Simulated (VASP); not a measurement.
Computed with PBE GGA, VASP's PBE PAW potentials (set 64) (plane waves; VASP).

VASP input:

KPOINTS:
```
Automatic mesh
0
Gamma
3 3 4
0 0 0
```

### POSCAR
```
VO2
1.0
  4.3954210000   0.0000000000   0.0000000000
  0.0000000000   4.3954210000   0.0000000000
  0.0000000000   0.0000000000   2.9689480000
V O
2 4
direct
  0.0000000000   0.0000000000   0.0000000000
  0.5000000000   0.5000000000   0.5000000000
  0.2996400000   0.2996400000   0.0000000000
  0.7003600000   0.7003600000   0.0000000000
  0.2003600000   0.7996400000   0.5000000000
  0.7996400000   0.2003600000   0.5000000000
```

**INCAR**
```
SYSTEM = VO2
PREC = Accurate; ENCUT = 400; LREAL = .FALSE.
LASPH = .TRUE.
EDIFF = 1E-6; NELM = 100; ALGO = Normal
LMAXMIX = 4
ISMEAR = -1; SIGMA = 0.1
GGA = PE
ISPIN = 2
ISIF = 2
LWAVE = .FALSE.; LCHARG = .FALSE.; LORBIT = 11
```

POTCAR, in this order: V_sv O (PBE.64 set). Program: vasp_std. The spin-polarised start is ferromagnetic: 2 μB on each V, parallel, and zero on O.

Task: What will the output report for the number of irreducible k-points (NKPTS), largest plane-wave count, number of space-group operations, FFT grid (NGX, NGY, NGZ)?

Result: 
number of irreducible k-points (NKPTS): 9
largest plane-wave count: 1048
number of space-group operations: 16
FFT grid (NGX, NGY, NGZ): 30 × 30 × 20

The structure comes from a computed database's VO2 entry (P4_2/mnm); how it stands against other phases isn't given here. The cell was not relaxed at this level. The k-mesh is coarse (spacing up to 0.53 per Å, 2π included), so energies from this run may not be converged in it; the counts above are fixed by the setup. The run is one of a series of settings (KPOINTS 3×3×4 Γ-centred mesh against the base run), some of them coarse on purpose.
